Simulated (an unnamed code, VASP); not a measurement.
# Ca in two plane-wave programs, part 2 of 2

Aim: how closely do two programs agree when they are given the same cell, functional and k mesh? The cell is taken from a series of runs on this material, whose earlier steps may have relaxed, scaled, displaced or heated it; both programs get it as it stands.

VASP 6.6.1 and the unnamed code.

So far: Set-up; the unnamed code: zone-centre phonons, PBE.

## (3) VASP: zone-centre phonons, PBE

Level of this step: PBE; plane waves and PAW (Ca_sv) (VASP).

The same cell, functional, mesh and smearing now go to VASP, with its own data sets.

Lines of VASP's logs that name or quote its potential files are left out.

Contents of INCAR:

```
SYSTEM = Ca
PREC = Accurate
ENCUT = 500
EDIFF = 1E-08
NELM = 120
ISMEAR = 1
SIGMA = 0.15
LREAL = .FALSE.
ALGO = Normal
GGA = PE
NBANDS = 21
LORBIT = 11
LWAVE = .FALSE.
LCHARG = .FALSE.
ISIF = 2
IBRION = 8
LASPH = .TRUE.
GGA_COMPAT = .FALSE.
NELMDL = -8
KPAR = 2
```

Contents of POSCAR:

```
Ca
1.0
    2.6995633856      2.6995633856      0.0000000000
   -2.6995633856      2.6995633856      0.0000000000
    0.0000000000      0.0000000000     34.8000260000
Ca
3
Direct
    0.0000000000      0.0000000000      0.1869369891
    0.5000000000      0.5000000000      0.2658043991
    0.0000000000      0.0000000000      0.3446718091
```

Contents of KPOINTS:

```
Automatic mesh
0
Gamma
12 12 1
0 0 0
```

The projector-augmented-wave data sets are Ca_sv (PBE family, release 64).

The run is started by

```
$ mpirun -np 2 vasp_std
```

Numbers of over 12 decimals in the logs are rounded to 6 here.

Log:

```text
[banner, memory and clock lines left out]
running    2 mpi-ranks, on    1 nodes
 distrk:  each k-point on    1 cores,    2 groups
 distr:  one band on    1 cores,    1 groups

 POSCAR found type information on POSCAR Ca
 POSCAR found :  1 types and       3 ions
 LDA part: xc-table for (Slater+PW92), standard interpolation
 POSCAR, INCAR and KPOINTS ok, starting setup
 FFT: planning ... GRIDC
 FFT: planning ... GRID_SOFT
 FFT: planning ... GRID
 WAVECAR not read
 entering main loop
       N       E                     dE             d eps       ncg     rms          rms(c)
DAV:   1     0.154752504498E+03    0.15475E+03   -0.14349E+04  1789   0.997E+02
DAV:   2     0.882982251848E+01   -0.14592E+03   -0.14397E+03  1341   0.273E+02
DAV:   3    -0.464623404115E+01   -0.13476E+02   -0.13299E+02  2262   0.456E+01
DAV:   4    -0.578337626913E+01   -0.11371E+01   -0.11283E+01  1757   0.179E+01
DAV:   5    -0.588011461807E+01   -0.96738E-01   -0.96664E-01  2000   0.403E+00
DAV:   6    -0.588236395141E+01   -0.22493E-02   -0.22485E-02  1807   0.569E-01
DAV:   7    -0.588242786881E+01   -0.63917E-04   -0.63898E-04  1976   0.910E-02
DAV:   8    -0.588243082846E+01   -0.29596E-05   -0.29594E-05  1942   0.143E-02    0.418E+00
DAV:   9    -0.502993967278E+01    0.85249E+00   -0.19831E+00  1517   0.747E+00    0.239E+00
DAV:  10    -0.495694239646E+01    0.72997E-01   -0.25525E-01  1645   0.317E+00    0.114E+00
DAV:  11    -0.492772219864E+01    0.29220E-01   -0.79443E-02  1672   0.167E+00    0.215E-01
DAV:  12    -0.492831784023E+01   -0.59564E-03   -0.77317E-03  1956   0.516E-01    0.134E-01
DAV:  13    -0.492970504573E+01   -0.13872E-02   -0.16127E-03  1514   0.258E-01    0.549E-02
DAV:  14    -0.492990091791E+01   -0.19587E-03   -0.74941E-04  1691   0.826E-02    0.385E-02
[...]
DAV:  23    -0.493111002878E+01   -0.47838E-05   -0.19902E-07  1152   0.926E-04    0.169E-04
DAV:  24    -0.493111187985E+01   -0.18511E-05   -0.57167E-08  1246   0.506E-04    0.695E-05
DAV:  25    -0.493111261889E+01   -0.73904E-06   -0.95355E-09  1205   0.258E-04    0.637E-05
DAV:  26    -0.493111302864E+01   -0.40975E-06   -0.11701E-08  1096   0.225E-04    0.460E-05
DAV:  27    -0.493111322219E+01   -0.19355E-06   -0.46726E-10  1043   0.110E-04    0.266E-05
DAV:  28    -0.493111328278E+01   -0.60596E-07    0.20196E-10   980   0.682E-05    0.115E-05
DAV:  29    -0.493111330471E+01   -0.21924E-07    0.36438E-10   969   0.495E-05    0.454E-06
DAV:  30    -0.493111330793E+01   -0.32223E-08    0.70936E-10  1011   0.326E-05
   1 F= -.49311133E+01 E0= -.49309497E+01  d E =-.490901E-03
 Linear response reoptimize wavefunctions to high precision
DAV:   1    -0.493111330896E+01   -0.10277E-08    0.76269E-10  1012   0.229E-05
DAV:   2    -0.493111330901E+01   -0.49113E-10    0.77552E-10   853   0.148E-05
 Linear response DOF=           4
 Linear response progress:
  Degree of freedom:   1/  4
       N       E                     dE             d eps       ncg     rms          rms(c)
RMM:   1    -0.446706867097E+00   -0.44671E+00    0.31765E+00  1861   0.123E+01
RMM:   2    -0.383318693228E+00    0.63388E-01   -0.17572E-01  2961   0.241E+00    0.898E-02
RMM:   3    -0.383604364432E+00   -0.28567E-03   -0.21572E-02  3569   0.692E-01    0.727E-02
RMM:   4    -0.385160731649E+00   -0.15564E-02   -0.60374E-03  4146   0.238E-01    0.861E-02
RMM:   5    -0.386148270758E+00   -0.98754E-03   -0.85755E-04  3836   0.109E-01    0.182E-01
RMM:   6    -0.384906157115E+00    0.12421E-02   -0.30833E-04  3210   0.126E-01    0.658E-03
RMM:   7    -0.384900067942E+00    0.60892E-05   -0.76354E-05  3990   0.298E-02    0.585E-03
RMM:   8    -0.384891322295E+00    0.87456E-05   -0.31283E-05  3998   0.125E-02    0.462E-03
RMM:   9    -0.384896384242E+00   -0.50619E-05   -0.21562E-05  3444   0.135E-02    0.294E-03
RMM:  10    -0.384912384624E+00   -0.16000E-04   -0.17929E-05  4176   0.591E-03    0.104E-03
RMM:  11    -0.384920651711E+00   -0.82671E-05   -0.16084E-05  4410   0.354E-03    0.181E-04
RMM:  12    -0.384919186872E+00    0.14648E-05   -0.16211E-05  4452   0.218E-03    0.603E-05
RMM:  13    -0.384918366967E+00    0.81990E-06   -0.10810E-05  4419   0.160E-03    0.858E-05
RMM:  14    -0.384918537073E+00   -0.17011E-06   -0.78267E-06  4739   0.125E-03    0.126E-04
RMM:  15    -0.384918631017E+00   -0.93944E-07   -0.75004E-06  4164   0.102E-03    0.211E-04
RMM:  16    -0.384918895130E+00   -0.26411E-06   -0.42523E-06  4502   0.830E-04    0.255E-04
RMM:  17    -0.384918861293E+00    0.33837E-07   -0.37233E-06  3692   0.709E-04    0.258E-04
RMM:  18    -0.384918901859E+00   -0.40565E-07   -0.89360E-06  4243   0.585E-04    0.274E-04
RMM:  19    -0.384919019471E+00   -0.11761E-06   -0.70132E-06  3736   0.494E-04    0.302E-04
 first order change of Fermi-energy   0.12537E-03
 force on displaced ion       1 direction 1 :  -0.692   0.000   0.002
 Linear response progress:
  Degree of freedom:   2/  4
       N       E                     dE             d eps       ncg     rms          rms(c)
RMM:   1    -0.483560521705E+00   -0.48356E+00    0.29984E+00  1263   0.117E+01
RMM:   2    -0.453013270805E+00    0.30547E-01   -0.95773E-02  1962   0.165E+00    0.914E-02
RMM:   3    -0.455977368521E+00   -0.29641E-02   -0.17521E-02  2151   0.529E-01    0.925E-02
RMM:   4    -0.457086442387E+00   -0.11091E-02   -0.30061E-03  2635   0.163E-01    0.917E-02
RMM:   5    -0.457215163569E+00   -0.12872E-03   -0.81098E-04  2508   0.682E-02    0.906E-02
RMM:   6    -0.456510091024E+00    0.70507E-03   -0.16638E-04  1985   0.851E-02    0.323E-02
RMM:   7    -0.456634333644E+00   -0.12424E-03   -0.64196E-05  2123   0.505E-02    0.294E-02
RMM:   8    -0.456781776611E+00   -0.14744E-03   -0.14462E-05  2142   0.227E-02    0.540E-03
RMM:   9    -0.456857308219E+00   -0.75532E-04   -0.52115E-06  2368   0.133E-02    0.127E-03
RMM:  10    -0.456837420643E+00    0.19888E-04   -0.17162E-06  2514   0.666E-03    0.197E-03
RMM:  11    -0.456853280549E+00   -0.15860E-04   -0.36429E-06  2736   0.369E-03    0.670E-04
RMM:  12    -0.456848434137E+00    0.48464E-05   -0.64040E-06  2768   0.195E-03    0.220E-04
RMM:  13    -0.456845105798E+00    0.33283E-05   -0.76764E-06  2788   0.128E-03    0.177E-04
RMM:  14    -0.456845152803E+00   -0.47004E-07   -0.35221E-06  2898   0.831E-04    0.747E-05
[...]
RMM:  30    -0.456844719702E+00    0.70317E-08   -0.38674E-07  2665   0.890E-05    0.986E-06
RMM:  31    -0.456844718432E+00    0.12700E-08   -0.36201E-07  2302   0.819E-05    0.166E-05
RMM:  32    -0.456844721581E+00   -0.31485E-08   -0.34420E-07  2254   0.751E-05    0.202E-05
RMM:  33    -0.456844718162E+00    0.34183E-08   -0.32304E-07  1991   0.707E-05    0.215E-05
RMM:  34    -0.456844719833E+00   -0.16703E-08   -0.31274E-07  1963   0.669E-05    0.253E-05
RMM:  35    -0.456844718053E+00    0.17799E-08   -0.29270E-07  1984   0.636E-05    0.260E-05
RMM:  36    -0.456844717969E+00    0.84051E-10   -0.27956E-07  1871   0.601E-05    0.279E-05
RMM:  37    -0.456844717188E+00    0.78072E-09   -0.26658E-07  2010   0.575E-05    0.293E-05
 first order change of Fermi-energy  -0.85704E-01
 force on displaced ion       1 direction 3 :  -0.000  -0.000  -1.154
 Linear response progress:
  Degree of freedom:   3/  4
       N       E                     dE             d eps       ncg     rms          rms(c)
RMM:   1    -0.451587890125E+00   -0.45159E+00    0.25497E+00  1982   0.945E+00
RMM:   2    -0.388481526427E+00    0.63106E-01   -0.17916E-01  3015   0.186E+00    0.102E-01
RMM:   3    -0.388843375283E+00   -0.36185E-03   -0.22167E-02  3625   0.519E-01    0.865E-02
RMM:   4    -0.390469109766E+00   -0.16257E-02   -0.61007E-03  4073   0.172E-01    0.986E-02
RMM:   5    -0.391656859377E+00   -0.11877E-02   -0.43749E-04  3642   0.873E-02    0.224E-01
RMM:   6    -0.390095835952E+00    0.15610E-02   -0.43783E-04  3380   0.119E-01    0.678E-03
RMM:   7    -0.390107633333E+00   -0.11797E-04   -0.47121E-05  3970   0.192E-02    0.628E-03
RMM:   8    -0.390137802420E+00   -0.30169E-04   -0.14538E-05  3907   0.108E-02    0.358E-03
RMM:   9    -0.390160085077E+00   -0.22283E-04   -0.15594E-05  4163   0.557E-03    0.951E-04
RMM:  10    -0.390169013822E+00   -0.89287E-05   -0.35172E-05  4195   0.319E-03    0.147E-04
RMM:  11    -0.390170206564E+00   -0.11927E-05   -0.26722E-05  4286   0.203E-03    0.161E-04
RMM:  12    -0.390168747516E+00    0.14590E-05   -0.25885E-05  4501   0.137E-03    0.522E-05
RMM:  13    -0.390168782678E+00   -0.35162E-07   -0.14834E-05  4509   0.968E-04    0.602E-05
RMM:  14    -0.390168843852E+00   -0.61174E-07   -0.15378E-05  4275   0.753E-04    0.922E-05
RMM:  15    -0.390168538638E+00    0.30521E-06   -0.93042E-06  3662   0.650E-04    0.748E-05
RMM:  16    -0.390168550842E+00   -0.12204E-07   -0.85836E-06  3663   0.562E-04    0.443E-05
RMM:  17    -0.390168589151E+00   -0.38309E-07   -0.65082E-06  4345   0.429E-04    0.563E-05
RMM:  18    -0.390168594045E+00   -0.48940E-08   -0.68848E-06  4582   0.350E-04    0.624E-05
RMM:  19    -0.390168605555E+00   -0.11511E-07   -0.48856E-06  4258   0.295E-04    0.679E-05
RMM:  20    -0.390168638099E+00   -0.32543E-07   -0.54263E-06  3442   0.271E-04    0.632E-05
 first order change of Fermi-energy   0.55090E-03
 force on displaced ion       2 direction 1 :  -1.338   0.000   0.000
 Linear response progress:
  Degree of freedom:   4/  4
       N       E                     dE             d eps       ncg     rms          rms(c)
RMM:   1    -0.481554559309E+00   -0.48155E+00    0.29387E+00  1589   0.982E+00
RMM:   2    -0.447755782521E+00    0.33799E-01   -0.70249E-02  1937   0.111E+00    0.115E-01
RMM:   3    -0.450742133284E+00   -0.29864E-02   -0.11988E-02  2225   0.375E-01    0.124E-01
RMM:   4    -0.451037845211E+00   -0.29571E-03   -0.34043E-03  2447   0.154E-01    0.110E-01
RMM:   5    -0.451061450878E+00   -0.23606E-04   -0.15708E-04  2620   0.548E-02    0.102E-01
RMM:   6    -0.450418015253E+00    0.64344E-03   -0.12962E-04  2136   0.951E-02    0.253E-02
RMM:   7    -0.450527616246E+00   -0.10960E-03    0.50713E-05  2192   0.325E-02    0.672E-03
RMM:   8    -0.450620253758E+00   -0.92638E-04    0.54217E-05  2282   0.239E-02    0.176E-03
RMM:   9    -0.450622078115E+00   -0.18244E-05    0.45721E-05  2435   0.125E-02    0.174E-03
RMM:  10    -0.450637931455E+00   -0.15853E-04    0.20282E-05  2681   0.723E-03    0.902E-04
RMM:  11    -0.450640016380E+00   -0.20849E-05    0.10559E-05  2560   0.546E-03    0.364E-04
RMM:  12    -0.450643338950E+00   -0.33226E-05    0.99480E-06  2663   0.412E-03    0.212E-04
RMM:  13    -0.450644621199E+00   -0.12822E-05    0.44727E-06  2510   0.357E-03    0.363E-04
RMM:  14    -0.450644647727E+00   -0.26529E-07    0.29448E-06  2735   0.290E-03    0.243E-04
RMM:  15    -0.450642758537E+00    0.18892E-05    0.28951E-07  2672   0.250E-03    0.125E-04
RMM:  16    -0.450642933146E+00   -0.17461E-06   -0.18383E-08  2634   0.216E-03    0.120E-04
RMM:  17    -0.450643299274E+00   -0.36613E-06   -0.14694E-07  2691   0.190E-03    0.113E-04
RMM:  18    -0.450643261246E+00    0.38028E-07    0.29324E-07  2588   0.171E-03    0.130E-04
 first order change of Fermi-energy  -0.20615E-03
 force on displaced ion       2 direction 3 :  -0.000  -0.000  -2.340
 Linear response finished
```

Hardware: 2 MPI ranks of AMD EPYC 9R45 (Zen 5), shared host.

OUTCAR, selected parts (step 3):

```text
ion  position               nearest neighbor table
   1  0.000  0.000  0.187-
   2  0.500  0.500  0.266-
   3  0.000  0.000  0.345-

  LATTYP: Found a simple tetragonal cell.
 ALAT       =     3.8177591524
 C/A-ratio  =     9.1153015711

 Subroutine GETGRP returns: Found 16 space group operations
 (whereof  8 operations were pure point group operations)

The static configuration has the point symmetry C_4v.
 The point group associated with its full space group is D_4h.

 Found     28 irreducible k-points:

   k-points           NKPTS =     28   k-points in BZ     NKDIM =     28   number of bands    NBANDS=     21

   dimension x,y,z NGX =    28 NGY =   28 NGZ =  256
   dimension x,y,z NGXF=    56 NGYF=   56 NGZF=  512

   ENCUT  =  500.0 eV  36.75 Ry    6.06 a.u.   6.96  6.96 63.45*2*pi/ulx,y,z

   NELECT =      30.0000    total number of electrons

 k-points in reciprocal lattice and weights: Automatic mesh
   0.00000000  0.00000000  0.00000000       0.007
   0.08333333  0.00000000  0.00000000       0.028
   0.16666667  0.00000000  0.00000000       0.028
   0.25000000  0.00000000  0.00000000       0.028
   0.33333333  0.00000000  0.00000000       0.028
   0.41666667  0.00000000  0.00000000       0.028
   0.50000000  0.00000000  0.00000000       0.014
   0.08333333  0.08333333  0.00000000       0.028
   0.16666667  0.08333333  0.00000000       0.056
[...]
0.50000000  0.41666667  0.00000000       0.028
   0.50000000  0.50000000  0.00000000       0.007

 average (electrostatic) potential at core
       1 -52.8724       2 -52.1461       3 -52.8724

  Total        0.0052021      0.0052021     -0.0011793      0.0000000      0.0000000      0.0000000
  in kB        0.0164319      0.0164319     -0.0037252      0.0000000      0.0000000      0.0000000
  external PRESSURE =       0.0097129 kB  Pullay stress =       0.0000000 kB

  energy-cutoff  :      500.00
  volume of cell :      507.22
      direct lattice vectors                 reciprocal lattice vectors
     2.699563386  2.699563386  0.000000000     0.185215136  0.185215136  0.000000000
    -2.699563386  2.699563386  0.000000000    -0.185215136  0.185215136  0.000000000
     0.000000000  0.000000000 34.800026000     0.000000000  0.000000000  0.028735611

 POSITION                                       TOTAL-FORCE (eV/Angst)
 -----------------------------------------------------------------------------------
      0.00000      0.00000      6.50541        -0.000000     -0.000000     -0.003908
      0.00000      2.69956      9.25000        -0.000000     -0.000000      0.000000
      0.00000      0.00000     11.99459         0.000000      0.000000      0.003908
 -----------------------------------------------------------------------------------
    total drift:                               -0.000000      0.000000     -0.000015

 Eigenvectors and eigenvalues of the dynamical matrix
 ----------------------------------------------------

   1 f  =    4.618064 THz    29.016152 2PiTHz  154.042036 cm-1    19.098770 meV
             X         Y         Z           dx          dy          dz
      0.000000  0.000000  6.505412     0.000000   -0.000000   -0.406754
      0.000000  2.699563  9.250000    -0.000000    0.000000    0.817987
      0.000000  0.000000 11.994588     0.000000   -0.000000   -0.406754

   2 f  =    3.498910 THz    21.984300 2PiTHz  116.711076 cm-1    14.470323 meV
             X         Y         Z           dx          dy          dz
      0.000000  0.000000  6.505412     0.060546   -0.403987    0.000000
      0.000000  2.699563  9.250000    -0.120981    0.807230   -0.000000
      0.000000  0.000000 11.994588     0.060546   -0.403987    0.000000

   3 f  =    3.498910 THz    21.984300 2PiTHz  116.711076 cm-1    14.470323 meV
             X         Y         Z           dx          dy          dz
      0.000000  0.000000  6.505412    -0.403987   -0.060546    0.000000
      0.000000  2.699563  9.250000     0.807230    0.120981    0.000000
      0.000000  0.000000 11.994588    -0.403987   -0.060546   -0.000000

   4 f  =    2.649151 THz    16.645105 2PiTHz   88.366155 cm-1    10.956002 meV
             X         Y         Z           dx          dy          dz
      0.000000  0.000000  6.505412    -0.000000    0.000000   -0.707107
      0.000000  2.699563  9.250000     0.000000   -0.000000   -0.000000
      0.000000  0.000000 11.994588     0.000000   -0.000000    0.707107

   5 f  =    2.086117 THz    13.107461 2PiTHz   69.585381 cm-1     8.627484 meV
             X         Y         Z           dx          dy          dz
      0.000000  0.000000  6.505412     0.706079    0.038110    0.000000
      0.000000  2.699563  9.250000    -0.000000    0.000000    0.000000
      0.000000  0.000000 11.994588    -0.706079   -0.038110    0.000000

   6 f  =    2.086117 THz    13.107461 2PiTHz   69.585381 cm-1     8.627484 meV
             X         Y         Z           dx          dy          dz
      0.000000  0.000000  6.505412    -0.038110    0.706079    0.000000
      0.000000  2.699563  9.250000     0.000000    0.000000    0.000000
      0.000000  0.000000 11.994588     0.038110   -0.706079    0.000000

   7 f/i=    0.001522 THz     0.009560 2PiTHz    0.050755 cm-1     0.006293 meV
             X         Y         Z           dx          dy          dz
      0.000000  0.000000  6.505412     0.572892   -0.070161   -0.000000
      0.000000  2.699563  9.250000     0.573421   -0.070225   -0.000000
      0.000000  0.000000 11.994588     0.572892   -0.070161   -0.000000

   8 f/i=    0.001522 THz     0.009560 2PiTHz    0.050755 cm-1     0.006293 meV
             X         Y         Z           dx          dy          dz
      0.000000  0.000000  6.505412    -0.070161   -0.572892    0.000000
      0.000000  2.699563  9.250000    -0.070225   -0.573421    0.000000
      0.000000  0.000000 11.994588    -0.070161   -0.572892    0.000000

   9 f/i=    0.011942 THz     0.075036 2PiTHz    0.398352 cm-1     0.049389 meV
             X         Y         Z           dx          dy          dz
      0.000000  0.000000  6.505412    -0.000000   -0.000000   -0.578404
      0.000000  2.699563  9.250000    -0.000000   -0.000000   -0.575237
      0.000000  0.000000 11.994588    -0.000000   -0.000000   -0.578404

 ELASTIC MODULI CONTR FROM IONIC RELAXATION (kBar)
 Direction    XX          YY          ZZ          XY          YZ          ZX
 --------------------------------------------------------------------------------
 XX         -10.9331    -10.9331    -24.6191      0.0000     -0.0000      0.0000
 YY         -10.9331    -10.9331    -24.6191      0.0000     -0.0000      0.0000
 ZZ         -24.6191    -24.6191    -55.4373      0.0000     -0.0000      0.0000
 XY           0.0000      0.0000      0.0000      0.0000      0.0000      0.0000
 YZ          -0.0000     -0.0000     -0.0000      0.0000    -26.4896     -0.0000
 ZX           0.0000      0.0000      0.0000      0.0000     -0.0000    -30.6095
 --------------------------------------------------------------------------------
```

## (4) Comparison

Known differences besides the potentials themselves: the unnamed code cuts the interaction across the vacuum, VASP repeats the sheet without a dipole correction; the cutoff is 420 eV in the unnamed code and 500 eV in VASP. Total energies have different zeros and are not compared.

Compared:

```tsv
quantity	unnamed code	VASP	difference
optical mode 1 to 2 (cm⁻¹)	67.1	69.6	-3.57 %
optical mode 3 (cm⁻¹)	88.3	88.4	-0.05 %
optical mode 4 to 5 (cm⁻¹)	115.1	116.7	-1.36 %
optical mode 6 (cm⁻¹)	154.3	154.0	+0.15 %
```

Modes are paired by rising frequency, not by their patterns, so a pair may set unlike modes beside each other; they are those without the splitting of longitudinal modes. Where the cell holds vacuum, a pressure given here is an average over it and none of the material.

## (5) Summary of results

| Item | Value |
| --- | --- |
| r.m.s. difference of the optical zone-centre modes, each program's sorted by frequency (zone-centre phonons, PBE) | 1.7 cm⁻¹ |
| difference in optical mode 1 to 2 (zone-centre phonons, PBE) | -3.6 % |

What this shows: The r.m.s. difference of the optical zone-centre modes, each program's sorted by frequency is 1.7 cm⁻¹ (zone-centre phonons, PBE). Among the rows given in per cent, the largest difference of the zone-centre phonons, PBE pair is in optical mode 1 to 2, -3.6 %. Such differences can come from data sets, numerical settings and the points named under the comparisons, not from the functional's error against experiment.

[Lines on the potential files, build, host, timing and source positions are cut from VASP's logs without a mark.]

[Logs are printed without paths, hosts, clocks, repeated set-up lines and the standing remarks that a program may print on its own settings, such as how far it seeks lower states.]

[Hosts, paths, dates, database ids (printed as entryN), source tags and the programs' standing remarks are cut or masked in the printed files.]

[VASP runs that did not converge can be left out without a line of their own.]
